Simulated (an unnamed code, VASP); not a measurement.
## H2S (H2S molecule): VASP beside the unnamed code

One calculation is typed for both programs; each brings its own data sets. How far apart do they land? Of the first pair: The structure shown is the start of the unnamed-code relaxation below; VASP solves that cell, so the two are compared at the walk's first step.

Method: plane waves, with VASP 6.6.1 beside it; HSE06, in the unnamed code.

## (1) Starting point

The cell holds 3 atoms: 1 S and 2 H. Its edges and angles: a = 11.000 Å, b = 11.500 Å, c = 12.000 Å, α = 90.0°, β = 90.0°, γ = 90.0°. Vacuum lies along a, b and c.

## (2) the unnamed code: relaxation, HSE06

The unnamed code runs on its default PAW (the set named soft_2) files.

The two programs are compared at the cell with which this relaxation starts, whose forces are those of its first step.

Contents of input.yaml:

```yaml
crystal:
  lattice:
    - [11.0, 0.0, 0.0]
    - [0.0, 11.5, 0.0]
    - [0.0, 0.0, 12.0]
  atoms:
    - { symbol: S, position: [0.5, 0.5, 0.5523558544] }
    - { symbol: H, position: [0.5, 0.5842628016, 0.4738220728] }
    - { symbol: H, position: [0.5, 0.4157371984, 0.4738220728] }
basis:
  ecutwfc: 420
  xc_grid: 2
hamiltonian:
  xc: hse06
kpoints:
  mp_grid: { grid: [1, 1, 1] }
scf:
  occupations: { method: fixed }
  max_iter: 150
output:
  forces: true
relax:
  f_tol: 0.01
  max_steps: 60
checkpoint:
  write: "../hse06.run"
  compress: false
  write_wavefunctions: false
  write_every: 100000
```

Started as:

```console
$ dft run input.yaml --threads 4 --pin off --max-ram 5652MiB --backend cpu --events-out ev --progress --plain --runs-dir out
```

Numbers of over 12 decimals in the logs are rounded to 6 here.

Output:

```text
exact exchange: scf.exx.singularity resolves to wigner_seitz, which cuts the screened interaction at the faces of the exchange supercell's Wigner-Seitz cell, so that each pair interacts once, at the shortest of its separations (the periodic images that this leaves out come, for a point-like exchange hole, to about 0.002 eV on a filled level). The cut falls within the interaction's reach, and what an exchange supercel [...]
Engine: dft, aarch64-unknown-linux-gnu
Pseudopotentials: kind: paw
Pseudopotential: S, paw, valence charge 6, recommended cutoff 420 eV (normal), S.paw
Pseudopotential: H, paw, valence charge 1, recommended cutoff 420 eV (normal), H.paw
Functional definition: HSE06
  parameter a = 0.25
  parameter omega = 0.11/bohr
  exchange = pbe_x - a*pbe_x_sr(omega) + a*exact_x_sr(omega)
  correlation = pbe_c
davidson cushion auto → on  (no smearing: the cushion is to keep the highest requested band from converging to the state above it; pin scf.eigensolver.cushion to override)
Crystal: 3 atoms, lattice volume = 1518.000 Å³
Basis set: ecut = 420 eV, 29699 PW (Γ), exchange–correlation on 150×160×162 points (8 copies of the dense FFT grid, shifted against one another)
Bands: 8, of which v1, the nominal top of the filled ones, is band 4 counted from 1 (3 counted from 0)
Symmetry: 4 space group operations
Space group: Pmm2 (ITA 25), of the structure as read, at distance tolerance 1.1e-4 Å
k-points: 1
Non-local potential: S, projectors of the file, l = 0: 2, l = 1: 2, l = 2: 2
Non-local potential: H, projectors of the file, l = 0: 2, l = 1: 1
PAW form: soft (Blöchl's): semilocal exchange-correlation on the pseudo side does not see the compensation charge
PAW frozen core: S, regenerated for the run's functional, and the local potential with it (the file was generated under x = pbe(κ = 0.804, μ = 0.219515), c = pbe(β = 0.066725))
PAW one-centre angular grid: S, 110 points (default); XC on 64 Gauss nodes
PAW one-centre angular grid: H, 110 points (default); XC on 64 Gauss nodes
Initial density: superposition of atomic densities (neutral atoms: chi_scale 0, normalization atom), corrected by the library's trained network
Initial wavefunctions: pseudopotential atomic-orbital guess
Functional: x = pbe(κ = 0.804, μ = 0.219515), c = pbe(β = 0.066725), warm-up for x = pbe(κ = 0.804, μ = 0.219515) + 0.25 (exact − pbe) at short range (hse, ω = 0.207870 Å⁻¹), c = pbe(β = 0.066725); HSE06 as pw.x's `hse` composes it (authors' and Libxc's form: `xc: wpbeh`)
SCF iter   1: F=—  HF=-934.084953 eV  |F-HF|=—  |Δ(HF+E_count)|=         —  Δρ=4.34e-4  dr2=4.01e-3  ethr=1.77e-3  ⟨swp⟩=14.0  Hψ=61  notcnv=0
preconditioner: auto → none  [insulator: Δε(μ)=5.232 eV  Ē_g=8.489 eV  n_scr=30 (ndim 8)  ℏωp=2.3 eV  f_vac=0.874]
SCF iter   2: F=—  HF=-934.089319 eV  |F-HF|=—  |Δ(HF+E_count)|=   4.37e-3  Δρ=2.58e-4  dr2=1.33e-3  ethr=5.02e-5  ⟨swp⟩=6.0  Hψ=36  notcnv=0  defer=2
SCF iter   3: F=—  HF=-934.091345 eV  |F-HF|=—  |Δ(HF+E_count)|=   2.03e-3  Δρ=8.92e-5  dr2=1.63e-4  ethr=1.66e-5  ⟨swp⟩=6.0  Hψ=34  notcnv=0  defer=2
SCF iter   4: F=—  HF=-934.092192 eV  |F-HF|=—  |Δ(HF+E_count)|=   8.48e-4  Δρ=3.54e-5  dr2=2.40e-5  ethr=2.04e-6  ⟨swp⟩=4.0  Hψ=30  notcnv=0  defer=4
SCF iter   5: F=—  HF=-934.092198 eV  |F-HF|=—  |Δ(HF+E_count)|=   5.38e-6  Δρ=1.49e-5  dr2=4.37e-6  ethr=3.00e-7  ⟨swp⟩=3.0  Hψ=24  notcnv=0  defer=4
iter 6 solved again at ethr=7.60e-10 eV; its pass at ethr=5.46e-8 eV (dr2=6.08e-8 eV) is discarded
SCF iter   6: F=-934.092202 eV  HF=-934.092202 eV  |F-HF|=1.43e-7  |Δ(HF+E_count)|=   3.91e-6  Δρ=2.09e-6  dr2=6.57e-8  ethr=7.60e-10  ⟨swp⟩=4.0  Hψ=61  notcnv=0  defer=4
SCF 1 converged in 6 iterations: F = -934.092202 eV  dr2 = 6.57e-8
  greatest PAW one-centre occupation: 0.862 electrons in one spin orbital (limit 2), on the S atom at site 0 (counted from 0), in its partial waves of l = 0
Initial density: handed on by an earlier stage of this run
Initial wavefunctions: those handed on with the density
[...]
SCF iter   2: F=—  HF=-934.721322 eV  |F-HF|=—  |Δ(HF+E_count)|=   6.93e-5  Δρ=5.92e-5  dr2=1.22e-4  ethr=2.68e-6  ⟨swp⟩=3.0  Hψ=26  notcnv=0
SCF iter   3: F=—  HF=-934.722203 eV  |F-HF|=—  |Δ(HF+E_count)|=   8.82e-4  Δρ=7.25e-5  dr2=1.28e-4  ethr=3.06e-7  ⟨swp⟩=6.0  Hψ=39  notcnv=0  defer=2
iter 4 solved again at ethr=2.87e-8 eV; its pass at ethr=3.06e-7 eV (dr2=2.29e-6 eV) is discarded
SCF iter   4: F=-934.722150 eV  HF=-934.722151 eV  |F-HF|=7.30e-7  |Δ(HF+E_count)|=   5.25e-5  Δρ=1.67e-5  dr2=4.35e-6  ethr=2.87e-8  ⟨swp⟩=4.0  Hψ=55  notcnv=0
SCF 4 converged in 4 iterations: F = -934.722150 eV  dr2 = 4.35e-6
  Residual-converged pass: ⟨swp⟩=2.0  Hψ=16  notcnv=0  max |occ|·‖R‖ = 4.3e-5 eV (tolerance 7.1e-5 eV)  dr2=4.36e-6  dr2_onsite=1.41e-7  max |Δocc| = 0.0e0
hybrid outer 1: dexx = +9.028e-4 eV, tail = 6.91e-6 eV
Exchange kernel: α = 0.2500, screened, ω = 0.2079 Å⁻¹, Wigner–Seitz truncation, v(0) = 963.9577 eV·Å³, q-mesh 1×1×1, nearest image of the exchange supercell L = 11.00 Å, pair-density grid 45×48×50, without the augmentation charges, whose exchange is taken in its separable form (sized by the pseudopotential files, 75×80×81 at the most)
Frozen-core exchange: fock
SCF iter   1: F=—  HF=-934.722151 eV  |F-HF|=—  |Δ(HF+E_count)|=         —  Δρ=1.73e-5  dr2=1.81e-6  ethr=4.32e-7  ⟨swp⟩=3.0  Hψ=21  notcnv=0
preconditioner: auto → none  [insulator: Δε(μ)=6.411 eV  Ē_g=9.798 eV  n_scr=30 (ndim 8)  ℏωp=2.3 eV  f_vac=0.913]
SCF iter   2: F=-934.722151 eV  HF=-934.722150 eV  |F-HF|=2.44e-8  |Δ(HF+E_count)|=   5.88e-8  Δρ=6.70e-6  dr2=3.17e-7  ethr=2.22e-8  ⟨swp⟩=3.0  Hψ=24  notcnv=0  defer=4
SCF 5 converged in 2 iterations: F = -934.722151 eV  dr2 = 3.17e-7
  Residual-converged pass: ⟨swp⟩=3.0  Hψ=20  notcnv=0  max |occ|·‖R‖ = 1.5e-5 eV (tolerance 2.1e-5 eV)  dr2=3.13e-7  dr2_onsite=2.47e-8  max |Δocc| = 0.0e0
hybrid outer 2: dexx = +3.091e-7 eV, tail = 6.84e-7 eV, Δε = 5.69e-4 eV (about 4.24e-4 eV left of the loop's levels), ΔF = 1.82e-2 eV/Å (tail 8.62e-3)
relax step   2: F+E_penalty+E_count = -934.72215081 eV  Δ(F+E_penalty+E_count) = -2.776e-3 eV  max|allowed force component| = 1.521e-1 eV/Å  Δτ_max = 0.0057 Å  (6 SCF iters, dr2 threshold 1.13e-5 eV, accepted)
[...]
relax step   3: F+E_penalty+E_count = -934.72262534 eV  Δ(F+E_penalty+E_count) = -4.745e-4 eV  max|allowed force component| = 5.877e-3 eV/Å  Δτ_max = 0.0036 Å  (7 SCF iters, dr2 threshold 1.44e-6 eV, accepted)
[...]
relax step   4: F+E_penalty+E_count = -934.72262534 eV  Δ(F+E_penalty+E_count) = -3.391e-9 eV  max|allowed force component| = 5.631e-3 eV/Å  Δτ_max = 0.0000 Å  (4 SCF iters, accepted)
hybrid SCF converged: 2 outer / 4 inner (+0 warm-up), last move |dexx| = 6.05e-12 eV, tail = 1.81e-9 eV
Stability not checked: this state was not tested for a lower state beside it, because the functional holds exact exchange (a hybrid, or Hartree-Fock), whose exchange loop this test does not read (fock_operator; see scf.lower_state_search)
Free energy (F): -934.722625 eV
Frozen-core exchange: fock
Harris-Foulkes:  -934.722625 eV  (|F-HF|=2.64e-10)
Internal energy: -934.722625 eV  (E = F + TS)
E sigma→0 (E₀):  -934.722625 eV
Fermi energy:    -6.973831 eV
--- Per-component energies (eV) ---
  E_band       = -98.014468
  E_kinetic    = 132.333549
  E_local      = -675.095737  (includes V_loc(G=0)·N_el)
  E_nonlocal   = 31.818508
  E_hartree    = 268.936786
  E_xc         = -91.585412
  E_vxc        = -87.496540  (∫ρ·V_xc dr)
  E_exx        = -14.867151  (= α·E_x^exact, valence–valence)
  E_paw        = -609.445926  (= ΣΔE_a)
  E_vpaw       = -7.711209  (= ΣTr[D̂ρ^β])
  E_aug_tail   = -0.002379  (compensation charges beyond the density's cutoff)
  E_ewald      = 23.278485
  E_core_change = -0.093348  (= ΣΔE_core)
  E_smearing   = -0.000000  (= −TS)
  E_closure    = 0.000000  (closes the sum)
  Σ components = -934.722625   (vs F -934.722625, Δ=0.00e0)
--- Forces (eV/Å), atoms counted from 1 ---
  atom   1  S      0.00000000     0.00000000    -0.00284377
  atom   2  H      0.00000000     0.00563061     0.00143317
  atom   3  H      0.00000000    -0.00563061     0.00143317
  max |Σ_I F_I| component: 2.26e-5 eV/Å
--- Band table (eV) ---
  k-point 0: bands = ["-20.2900", "-11.8895", "-9.8539", "-6.9738", "-0.5541", "0.1184"]
  guard bands above this table: 2 of the run's 8 bands. The solve was not asked for them (output.publish_guard_bands: true or output.eigenvalues: true publishes all)
--- Relaxed structure (4 steps of the walk, 4 accepted, 0 SCFs on fresh bases) ---
  F+E_penalty+E_count = -934.72262534 eV   max|allowed force component| = 5.631e-3 eV/Å
  atoms:
    - { symbol: S, position: [0.5, 0.5, 0.551728] }
    - { symbol: H, position: [0.5, 0.583873, 0.474136] }
    - { symbol: H, position: [0.5, 0.416127, 0.474136] }
```

Run time: 22 s. Hardware: 4 threads of Arm Neoverse N1, shared host; peak memory 1.1 GiB.

## (3) VASP: single point, HSE06, start cell, pair 1

The same cell, functional and mesh now go to VASP, with its own data sets.

Lines of VASP's logs that name or quote its potential files are left out.

The run reads the wave functions of an earlier VASP run, which isn't shown here.

Contents of INCAR:

```
SYSTEM = H2S
PREC = Accurate
ENCUT = 910
EDIFF = 1E-06
NELM = 100
ISMEAR = 0
SIGMA = 0.01
LREAL = .FALSE.
ALGO = Normal
LHFCALC = .TRUE.
AEXX = 0.25
GGA = PE
HFSCREEN = 0.208
LASPH = .TRUE.
NBANDS = 10
PRECFOCK = Fast
LORBIT = 11
LWAVE = .FALSE.
LCHARG = .FALSE.
ISIF = 2
```

Contents of POSCAR:

```
H2S
1.0
   11.0000000000      0.0000000000      0.0000000000
    0.0000000000     11.5000000000      0.0000000000
    0.0000000000      0.0000000000     12.0000000000
S H
1 2
Direct
    0.5000000000      0.5000000000      0.5523558333
    0.5000000000      0.5842627826      0.4738220833
    0.5000000000      0.4157372174      0.4738220833
```

Contents of KPOINTS:

```
Automatic mesh
0
Gamma
1 1 1
0 0 0
```

Potentials, in the order of the species: S_h and H_h (PBE family, release 64).

Started as:

```console
$ export OMP_NUM_THREADS=3
$ mpirun -np 1 vasp_gam
```

Output:

```text
[banner, memory and clock lines left out]
running    1 mpi-ranks, on    1 nodes
 distrk:  each k-point on    1 cores,    1 groups
 distr:  one band on    1 cores,    1 groups
 Offloading initialized ...    1 GPUs detected
 POSCAR found type information on POSCAR S H
 POSCAR found :  2 types and       3 ions
 LDA part: xc-table for (Slater+PW92), standard interpolation
 found WAVECAR, reading the header
 POSCAR, INCAR and KPOINTS ok, starting setup
 FFT: planning ... GRIDC
 FFT: planning ... GRID_SOFT
 FFT: planning ... GRID
 reading WAVECAR
 the WAVECAR file was read successfully
 initial charge from wavefunction
 entering main loop
       N       E                     dE             d eps       ncg     rms          rms(c)
DAV:   1    -0.133286556368E+02   -0.13329E+02   -0.23002E-01    30   0.420E+00    0.141E+00
DAV:   2    -0.133297249221E+02   -0.10693E-02   -0.36644E-03    40   0.365E-01    0.872E-01
DAV:   3    -0.133293888164E+02    0.33611E-03   -0.77710E-05    30   0.611E-02    0.514E-01
DAV:   4    -0.133292362750E+02    0.15254E-03   -0.50402E-05    20   0.439E-02    0.300E-01
DAV:   5    -0.133291782165E+02    0.58058E-04   -0.26732E-05    36   0.301E-02    0.173E-01
DAV:   6    -0.133291586889E+02    0.19528E-04   -0.82391E-06    24   0.171E-02    0.101E-01
DAV:   7    -0.133291551012E+02    0.35877E-05   -0.32327E-06    20   0.106E-02    0.587E-02
DAV:   8    -0.133291585682E+02   -0.34670E-05   -0.13081E-06    20   0.661E-03    0.340E-02
DAV:   9    -0.133291650980E+02   -0.65298E-05   -0.62945E-07    20   0.434E-03    0.196E-02
DAV:  10    -0.133291728778E+02   -0.77798E-05   -0.34834E-07    20   0.299E-03    0.114E-02
DAV:  11    -0.133291809797E+02   -0.81019E-05   -0.21436E-07    24   0.218E-03    0.661E-03
DAV:  12    -0.133291889194E+02   -0.79398E-05   -0.14214E-07    24   0.166E-03    0.389E-03
DAV:  13    -0.133291964426E+02   -0.75231E-05   -0.10082E-07    22   0.133E-03    0.237E-03
DAV:  14    -0.133292034318E+02   -0.69892E-05   -0.75622E-08    24   0.112E-03    0.152E-03
[...]
DAV:  26    -0.133292526665E+02   -0.22248E-05   -0.81035E-09    20   0.411E-04    0.229E-04
DAV:  27    -0.133292546466E+02   -0.19801E-05   -0.69439E-09    20   0.381E-04    0.206E-04
DAV:  28    -0.133292563991E+02   -0.17525E-05   -0.58789E-09    20   0.346E-04    0.186E-04
DAV:  29    -0.133292579496E+02   -0.15505E-05   -0.49742E-09    20   0.311E-04    0.168E-04
DAV:  30    -0.133292593227E+02   -0.13731E-05   -0.41783E-09    20   0.279E-04    0.152E-04
DAV:  31    -0.133292605395E+02   -0.12168E-05   -0.35046E-09    20   0.252E-04    0.137E-04
DAV:  32    -0.133292616190E+02   -0.10795E-05   -0.29454E-09    20   0.231E-04    0.124E-04
DAV:  33    -0.133292625768E+02   -0.95776E-06   -0.24967E-09    20   0.215E-04
   1 F= -.13329263E+02 E0= -.13329263E+02  d E =-.131538E-41
```

[end of part 1 of 2]

[Lines on the potential files, build, host, timing and source positions are cut from VASP's logs without a mark.]

[Logs are printed without paths, hosts, clocks, repeated set-up lines and the standing remarks that a program may print on its own settings, such as how far it seeks lower states.]

[Hosts, paths, dates, database ids (printed as entryN), source tags and the programs' standing remarks are cut or masked in the printed files.]

[VASP runs that did not converge can be left out without a line of their own.]
